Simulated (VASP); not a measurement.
Here is the system:

```
CELL_PARAMETERS angstrom
      4.15680     0.00000     0.00000
      0.00000     4.15680     0.00000
      0.00000     0.00000     2.66554
ATOMIC_POSITIONS crystal
  Si 0.00000 0.00000 0.00000
  Si 0.50000 0.50000 0.50000
  O  0.30539 0.30539 0.00000
  O  0.80539 0.19461 0.50000
  O  0.19461 0.80539 0.50000
  O  0.69461 0.69461 0.00000
```

The numbers are results of LDA (Ceperley-Alder, Perdew-Zunger), VASP's LDA PAW potentials (set 64) (plane waves; VASP), not measurements. Run with 600 eV cut-off, 8×8×12 Γ-centred mesh, Gaussian smearing of 0.050 eV, potentials Si O.

Each row applies one change to this cell, which was relaxed at other settings and keeps the small stress of the first row; at a fixed cut-off the stress holds a Pulay part, so it need not integrate to ΔE exactly. Stress is in GPa, positive when the cell is compressed; gaps are those on the k-mesh, and 0.00 means metallic.

```
change                                                          ΔE (meV/atom)     σxx     σyy     σzz  largest shear component, with its sign (GPa)  largest force (eV/Å)  gap (eV)
--------------------------------------------------------------  -------------  ------  ------  ------  --------------------------------------------  --------------------  --------
none                                                                      0.0   -0.43   -0.43   -0.11                                          0.00                 0.011      5.76
biaxial strain of +0.5 % in the xy plane with the ions relaxed            0.6   -3.66   -3.66   -1.99                                          0.00                 0.000      5.62
biaxial strain of -0.5 % in the xy plane with the ions relaxed            1.0    3.13    3.13    1.86                                          0.00                 0.000      5.91
biaxial strain of +1.0 % in the xy plane with the ions relaxed              ?       ?       ?       ?                                             ?                     ?         ?
biaxial strain of -1.0 % in the xy plane with the ions relaxed            3.7    6.89    6.89    3.92                                          0.00                 0.000      6.07
biaxial strain of +1.5 % in the xy plane with the ions relaxed            6.4   -9.50   -9.50   -5.52                                          0.00                 0.001      5.35
biaxial strain of -1.5 % in the xy plane with the ions relaxed            8.3   10.90   10.90    6.09                                          0.00                 0.001      6.23
biaxial strain of +2.0 % in the xy plane with the ions relaxed           11.3  -12.08  -12.08   -7.17                                          0.00                 0.001      5.22
biaxial strain of -2.0 % in the xy plane with the ions relaxed           14.8   15.18   15.18    8.35                                          0.00                 0.001      6.28
biaxial strain of +2.5 % in the xy plane with the ions relaxed           17.5  -14.44  -14.44   -8.76                                          0.00                 0.000      5.10
biaxial strain of -2.5 % in the xy plane with the ions relaxed           23.3   19.72   19.72   10.73                                          0.00                 0.000      6.25
biaxial strain of +3.0 % in the xy plane with the ions relaxed           24.8  -16.59  -16.59  -10.28                                          0.00                 0.000      4.98
biaxial strain of -3.0 % in the xy plane with the ions relaxed              ?       ?       ?       ?                                             ?                     ?         ?
```

Problem. Some entries are withheld; supply them.

Solution. 
- biaxial strain of -3.0 % in the xy plane with the ions relaxed, ΔE (meV/atom): 34.0
- biaxial strain of -3.0 % in the xy plane with the ions relaxed, σxx: 24.53
- biaxial strain of -3.0 % in the xy plane with the ions relaxed, σyy: 24.53
- biaxial strain of -3.0 % in the xy plane with the ions relaxed, σzz: 13.22
- biaxial strain of -3.0 % in the xy plane with the ions relaxed, largest shear component, with its sign (GPa): 0.00
- biaxial strain of -3.0 % in the xy plane with the ions relaxed, largest force (eV/Å): 0.000
- biaxial strain of -3.0 % in the xy plane with the ions relaxed, gap (eV): 6.21
- biaxial strain of +1.0 % in the xy plane with the ions relaxed, ΔE (meV/atom): 2.8
- biaxial strain of +1.0 % in the xy plane with the ions relaxed, σxx: -6.70
- biaxial strain of +1.0 % in the xy plane with the ions relaxed, σyy: -6.70
- biaxial strain of +1.0 % in the xy plane with the ions relaxed, σzz: -3.79
- biaxial strain of +1.0 % in the xy plane with the ions relaxed, largest shear component, with its sign (GPa): 0.00
- biaxial strain of +1.0 % in the xy plane with the ions relaxed, largest force (eV/Å): 0.000
- biaxial strain of +1.0 % in the xy plane with the ions relaxed, gap (eV): 5.48

Failed runs are left out, and for metals the shear rows, which the mesh's noise covers.

The compound is SiO2 in the rutile structure, stishovite, a high-pressure form.
